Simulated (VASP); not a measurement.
Level of theory: PBE GGA, VASP's PBE PAW potentials (set 64) (plane waves; VASP 6.6.1).

VASP input:

File POSCAR:
```
NiSb
3.8819960
  0.5175474163  -0.8556546684   0.0000000000
  0.5175474163   0.8556546684   0.0000000000
  0.0000000000   0.0000000000   1.3197824006
Ni Sb
2 2
Cartesian
  0.0000000000   0.0000000000   0.6598912003
  0.0000000000   0.0000000000   0.0000000000
  0.5175474163   0.2852187932   0.3299456002
  0.5310440179  -0.2852187932   0.9898368005
```

INCAR:
```
! general
SYSTEM  = NiSb
PREC    = Accurate
ENCUT   = 400
LREAL   = .FALSE.   ! projection in real space or not
LASPH   = .TRUE.   ! aspherical one-centre terms

! electronic loop
EDIFF   = 1E-6
NELM    = 100
ALGO    = Normal   ! blocked Davidson
LMAXMIX = 4   ! l cut-off of mixed one-centre charges

! smearing
ISMEAR  = 1   ! Methfessel-Paxton
SIGMA   = 0.1

! functional
GGA     = PE   ! PBE

! ions
ISIF    = 2

! output
LWAVE   = .FALSE.
LCHARG  = .FALSE.
```

**KPOINTS**
```
Automatic mesh
0
Gamma
8 8 6
0 0 0
```

POTCAR, in this order: Ni Sb (PBE.64 set). Program: vasp_std.

The run wrote:

### OSZICAR
```
       N       E                     dE             d eps       ncg     rms          rms(c)
DAV:   1     0.153211786319E+03    0.15321E+03   -0.10665E+04  5168   0.133E+03
DAV:   2    -0.134039979911E+02   -0.16662E+03   -0.16208E+03  5210   0.298E+02
DAV:   3    -0.214170762260E+02   -0.80131E+01   -0.77551E+01  5863   0.798E+01
DAV:   4    -0.216416367684E+02   -0.22456E+00   -0.22345E+00  5801   0.129E+01
DAV:   5    -0.216488043589E+02   -0.71676E-02   -0.71653E-02  6193   0.243E+00    0.133E+01
DAV:   6    -0.242208382151E+02   -0.25720E+01   -0.35116E+01  5670   0.108E+02    0.172E+01
DAV:   7    -0.202480537116E+02    0.39728E+01   -0.13044E+01  5615   0.756E+01    0.395E+00
DAV:   8    -0.203071191700E+02   -0.59065E-01   -0.15438E+00  7167   0.113E+01    0.269E+00
DAV:   9    -0.202437435020E+02    0.63376E-01   -0.25343E-01  5814   0.892E+00    0.629E-01
DAV:  10    -0.202444586496E+02   -0.71515E-03   -0.85611E-03  5597   0.867E-01    0.475E-01
DAV:  11    -0.202440700670E+02    0.38858E-03   -0.65937E-04  6467   0.218E-01    0.136E-01
DAV:  12    -0.202438995678E+02    0.17050E-03   -0.57036E-04  7446   0.398E-01    0.324E-02
DAV:  13    -0.202439032072E+02   -0.36395E-05   -0.64203E-05  5606   0.641E-02    0.276E-02
DAV:  14    -0.202439027591E+02    0.44816E-06   -0.18015E-06  3536   0.136E-02
   1 F= -.20243903E+02 E0= -.20243673E+02  d E =-.689754E-03
```

File OUTCAR:
```
------------------------ aborting loop because EDIFF is reached ----------------------------------------
  FORCE on cell =-STRESS in cart. coord.  units (eV):
  Direction    XX          YY          ZZ          XY          YZ          ZX
  --------------------------------------------------------------------------------------
  Total        0.3008513      3.1090609      1.4717245      0.3582733      0.0000000      0.0000000
  in kB        7.0488177     72.8439629     34.4818736      8.3941886      0.0000000      0.0000000
  external PRESSURE =      38.1248847 kB  Pullay stress =       0.0000000 kB
  volume of cell :       68.38
      direct lattice vectors                 reciprocal lattice vectors
     2.009117000 -3.321648000  0.000000000     0.248865546 -0.150527690  0.000000000
     2.009117000  3.321648000  0.000000000     0.248865546  0.150527690  0.000000000
     0.000000000  0.000000000  5.123390000     0.000000000  0.000000000  0.195183267
 POSITION                                       TOTAL-FORCE (eV/Angst)
 -----------------------------------------------------------------------------------
      0.00000      0.00000      2.56169         0.156507      0.011462     -0.011688
      0.00000      0.00000      0.00000         0.156507      0.011462      0.011688
      2.00912      1.10722      1.28085         0.024513     -0.332300      0.000000
      2.06151     -1.10722      3.84254        -0.337526      0.309376      0.000000
 -----------------------------------------------------------------------------------
    total drift:                                0.000008      0.000006     -0.000000
  FREE ENERGIE OF THE ION-ELECTRON SYSTEM (eV)
  ---------------------------------------------------
  free  energy   TOTEN  =       -20.2439027591 eV

  energy  without entropy=      -20.2432130048  energy(sigma->0) =      -20.24367284
```
(Selected blocks of OUTCAR.)

The compound is NiSb in the NiAs type structure. The cell was not relaxed at this level, atoms are displaced from their ideal sites. The run is not spin-polarised, so no magnetic state was tried.
